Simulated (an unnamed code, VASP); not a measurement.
**TiS2: VASP beside the unnamed code**

Wanted: the spread between two codes on one cell, functional and k mesh. The cell is taken from a series of runs on this material, whose earlier steps may have relaxed, scaled, displaced or heated it; both programs get it as it stands.

Calculated with the unnamed code; plane waves, with VASP 6.6.1 beside it; LDA.

### 1. Starting point

The cell holds 3 atoms: 1 Ti and 2 S. Its edges and angles: a = 3.220 Å, b = 3.220 Å, c = 29.504 Å, α = 90.0°, β = 90.0°, γ = 120.0°. Vacuum lies along c.

### 2. The unnamed code: zone-centre phonons, LDA, pair 1

The unnamed code runs on its PAW soft_1 files.

Second derivatives magnify differences that forces hide, and they need a tight electronic threshold.

Input file input.yaml:

```yaml
crystal:
  lattice:
    - [3.2204966814, 0.0, 0.0]
    - [-1.6102483407, 2.7890319389, 0.0]
    - [0.0, 0.0, 29.504]
  atoms:
    - { symbol: Ti, position: [0.0, 0.0, 0.3389370933] }
    - { symbol: S, position: [0.3333333333, 0.6666666667, 0.3884595257] }
    - { symbol: S, position: [0.6666666667, 0.3333333333, 0.2894146609] }
  periodic: [true, true, false]
kpoints:
  mp_grid: { grid: [15, 15, 1] }
hamiltonian:
  xc: lda
  pseudopotentials: { kind: paw, paw: { folder: soft_1 }, xc_functional: pbe }
scf:
  occupations: { method: methfessel_paxton, width: 0.2 }
output:
  eigenvalues: true
phonons:
  method: dfpt
```

Run with:

```
$ dft run input.yaml --threads 4 --pin off --max-ram 16384MiB --backend cpu --events-out ev --progress --plain --runs-dir out
```

Numbers of over 12 decimals in the logs are rounded to 6 here.

Output:

```text
Warning: crystal.symmetry: narrowed to the stabiliser of the run's FFT grids — unitary ops 12 → 6. A phonons.method: dfpt run fills in the rows of the dynamical matrix that it does not solve by its symmetry operations, which is exact only for operations that map its FFT grids onto themselves: filled in by any other, the frequencies could depend on the order in which like atoms are typed, or, by more than the grids' own error, on where the crystal sits among the grids' points. Excluded: 6 operations. The run can therefore solve more perturbations, solve them on more k-points, or both, and cost more. [rest of the remark cut]
Engine: dft, aarch64-unknown-linux-gnu
Pseudopotentials: kind: paw
Pseudopotential: Ti, paw, valence charge 12, recommended cutoff 420 eV (normal), soft_1/Ti.paw
Pseudopotential: S, paw, valence charge 6, recommended cutoff 420 eV (normal), soft_1/S.paw
Functional definition: SPW92
  exchange = slater_x
  correlation = pw_c
Crystal: 3 atoms, lattice volume = 265.007 Å³
Basis set: ecut = 420 eV, 5259 PW (Γ), exchange–correlation on 48×48×400 points (8 copies of the dense FFT grid, shifted against one another)
Bands: 16, of which v1, the nominal top of the filled ones, is band 12 counted from 1 (11 counted from 0)
Symmetry: 12 space group operations
k-points: 64 of 225 (irreducible under 2 space group operations, time reversal used)
Non-local potential: Ti, projectors of the file, l = 0: 3, l = 1: 2, l = 2: 3, l = 3: 1
Non-local potential: S, projectors of the file, l = 0: 2, l = 1: 2, l = 2: 1
PAW form: soft (Blöchl's): semilocal exchange-correlation on the pseudo side does not see the compensation charge
PAW frozen core: Ti, regenerated for the run's functional, and the local potential with it (the file was generated under x = pbe(κ = 0.804, μ = 0.219515), c = pbe(β = 0.066725))
PAW frozen core: S, regenerated for the run's functional, and the local potential with it (the file was generated under x = pbe(κ = 0.804, μ = 0.219515), c = pbe(β = 0.066725))
PAW one-centre angular grid: Ti, 590 points (default); XC on 64 Gauss nodes
PAW one-centre angular grid: S, 110 points (default); XC on 64 Gauss nodes
Initial density: superposition of atomic densities (neutral atoms: chi_scale 0, normalization atom)
Initial wavefunctions: pseudopotential atomic-orbital guess
Functional: x = slater, c = lda
SCF iter   1: F=—  HF=-4194.166806 eV  |F-HF|=—  |Δ(HF+E_count)|=         —  Δρ=2.79e-2  dr2=2.83e0  ethr=3.10e-3  ⟨swp⟩=16.2  Hψ=10773  notcnv=0
preconditioner: auto → LDOS  [insulator: Δε(μ)=0.259 eV  Ē_g=7.930 eV  σ=0.200 eV  W_gap=0.74  n_scr=16 (ndim 8)  ℏωp=9.1 eV  f_vac=0.759  D(μ)=0.34/eV (n_scr^D=4)  ε∞_Penn≈2.3  β→1.0]
SCF iter   2: F=—  HF=-4195.121505 eV  |F-HF|=—  |Δ(HF+E_count)|=   9.55e-1  S|Δr|=    0.00e0  Δρ=4.32e-2  dr2=6.53e0  ethr=3.10e-3  ⟨swp⟩=5.2  Hψ=3751  notcnv=0  recentre
SCF iter   3: F=—  HF=-4193.295895 eV  |F-HF|=—  |Δ(HF+E_count)|=    1.83e0  S|Δr|=    0.00e0  Δρ=7.79e-3  dr2=2.17e-1  ethr=3.10e-3  ⟨swp⟩=5.1  Hψ=3633  notcnv=0
SCF iter   4: F=—  HF=-4193.261841 eV  |F-HF|=—  |Δ(HF+E_count)|=   3.41e-2  S|Δr|=    0.00e0  Δρ=1.81e-3  dr2=1.50e-2  ethr=9.05e-4  ⟨swp⟩=2.3  Hψ=1884  notcnv=0
SCF iter   5: F=—  HF=-4193.259665 eV  |F-HF|=—  |Δ(HF+E_count)|=   2.18e-3  S|Δr|=    0.00e0  Δρ=6.69e-4  dr2=1.03e-3  ethr=6.27e-5  ⟨swp⟩=3.1  Hψ=2131  notcnv=0
SCF iter   6: F=—  HF=-4193.259480 eV  |F-HF|=—  |Δ(HF+E_count)|=   1.85e-4  S|Δr|=    0.00e0  Δρ=1.29e-4  dr2=2.17e-5  ethr=4.31e-6  ⟨swp⟩=3.3  Hψ=2147  notcnv=0
SCF iter   7: F=—  HF=-4193.259483 eV  |F-HF|=—  |Δ(HF+E_count)|=   2.45e-6  S|Δr|=    0.00e0  Δρ=1.73e-5  dr2=1.48e-6  ethr=9.06e-8  ⟨swp⟩=3.2  Hψ=2235  notcnv=0
SCF iter   8: F=—  HF=-4193.259394 eV  |F-HF|=—  |Δ(HF+E_count)|=   8.90e-5  S|Δr|=    0.00e0  Δρ=4.56e-6  dr2=5.34e-8  ethr=6.15e-9  ⟨swp⟩=3.2  Hψ=2039  notcnv=0
SCF iter   9: F=—  HF=-4193.259394 eV  |F-HF|=—  |Δ(HF+E_count)|=   4.24e-8  S|Δr|=    0.00e0  Δρ=8.72e-7  dr2=1.46e-9  ethr=2.22e-10  ⟨swp⟩=3.8  Hψ=2537  notcnv=0
SCF iter  10: F=—  HF=-4193.259394 eV  |F-HF|=—  |Δ(HF+E_count)|=   1.43e-8  S|Δr|=    0.00e0  Δρ=1.07e-7  dr2=2.72e-11  ethr=6.07e-12  ⟨swp⟩=3.6  Hψ=2431  notcnv=0
SCF iter  11: F=-4193.259394 eV  HF=-4193.259394 eV  |F-HF|=7.28e-12  |Δ(HF+E_count)|=  1.09e-10  S|Δr|=    0.00e0  Δρ=2.13e-8  dr2=1.81e-12  ethr=1.00e-12  ⟨swp⟩=14.5  Hψ=8716  notcnv=0
SCF 1 converged in 11 iterations: F = -4193.259394 eV  dr2 = 1.81e-12
  greatest PAW one-centre occupation: 0.998 electrons in one spin orbital (limit 2), on the Ti atom at site 0 (counted from 0), in its partial waves of l = 0
DFPT response loops at Γ: preconditioner auto → none (partly filled bands, converged f_vac=0.768); β = 0.50; Broyden in place of MSR1
SCF converged after 11 iterations
Stability not checked: this state was not tested for a lower state beside it, because cold or Methfessel-Paxton smearing, or corrected tetrahedra, fill the levels in a way that the test cannot read (fill_not_monotonic; see scf.lower_state_search)
Free energy (F): -4193.259394 eV
Harris-Foulkes:  -4193.259394 eV  (|F-HF|=7.28e-12)
Internal energy: -4193.260660 eV  (E = F + TS)
E sigma→0 (E₀):  -4193.259710 eV
Entropy (-TS):   0.001266 eV (0.422 meV/atom)
Fermi energy:    -5.885552 eV
Step filling:    the computed levels leave a gap of 0.0000 eV = 0.0 smearing widths at the electron count; against every level under it full and every level over it empty, smearing changes F+E_penalty+E_count by +0.026 meV and its σ→0 estimate by -0.291 meV
--- Per-component energies (eV) ---
  E_band       = -537.996174
  E_kinetic    = 495.173323
  E_local      = -36342.577875  (includes V_loc(G=0)·N_el)
  E_nonlocal   = 135.607048
  E_hartree    = 17840.455169
  E_xc         = -293.063448
  E_vxc        = -312.897902  (∫ρ·V_xc dr)
  E_paw        = -2147.057981  (= ΣΔE_a)
  E_vpaw       = -194.210906  (= ΣTr[D̂ρ^β])
  E_aug_tail   = -0.000079  (compensation charges beyond the density's cutoff)
  E_ewald      = 16117.570837
  E_core_change = 0.632346  (= ΣΔE_core)
  E_smearing   = 0.001266  (= −TS)
  E_closure    = 0.000000  (closes the sum)
  Σ components = -4193.259394   (vs F -4193.259394, Δ=0.00e0)
--- Band table (eV; the first three rows and the last of 64) ---
  k-point 0: bands = [... 8 lower, -8.3076, -7.6678, -5.2981, -5.2981, -5.1602, -5.1602, -4.9106, -1.7284]
  k-point 1: bands = [... 8 lower, -8.2869, -7.4080, -5.9896, -5.7509, -5.0432, -4.7229, -4.6320, -1.9679]
  k-point 2: bands = [... 8 lower, -8.2381, -7.1420, -6.9523, -6.2193, -5.1331, -4.3066, -4.3051, -2.3995]
  k-point 63: bands = [... 8 lower, -8.9639, -8.7820, -8.5434, -7.6689, -4.7124, -4.1916, -3.4518, -2.7455]
--- Phonons (Γ-DFPT): 6 representative perturbations + reference, on 64 of 225 k-points (Σ response iterations 33) ---
  ASR residual: 3.572e-5 → 0.000e0 eV/Å²; symmetrization residual: 1.684e-5 eV/Å²
  The last average, over the group as it would stand without the narrowing to the FFT grids, took up to 6.108e-6 eV/Å² of the zone centre's force constants
  ASR residual per site (eV/Å²): 1.75e-5 2.28e-5 3.57e-5
  Γ frequencies (cm⁻¹): 0.00 0.00 0.00 178.66 178.66 244.02 244.02 343.83 410.87
  non-analytic LO–TO correction: not included (Born effective charges unavailable; polar crystals: no LO–TO splitting at Γ)
```

Elapsed: 65 s, on 4 threads of Arm Neoverse V1, shared host; peak memory 1.2 GiB.

Reading the cycles: dr2 is the Hartree energy of the density residual (eV), the measure of convergence; HF is the Harris–Foulkes estimate of the energy, which meets the free energy F at convergence.

[end of part 1 of 3]

[Lines on the potential files, build, host, timing and source positions are cut from VASP's logs without a mark.]

[Logs are printed without paths, hosts, clocks, repeated set-up lines and the standing remarks that a program may print on its own settings, such as how far it seeks lower states.]

[Hosts, paths, dates, database ids (printed as entryN), source tags and the programs' standing remarks are cut or masked in the printed files.]

[VASP runs that did not converge can be left out without a line of their own.]
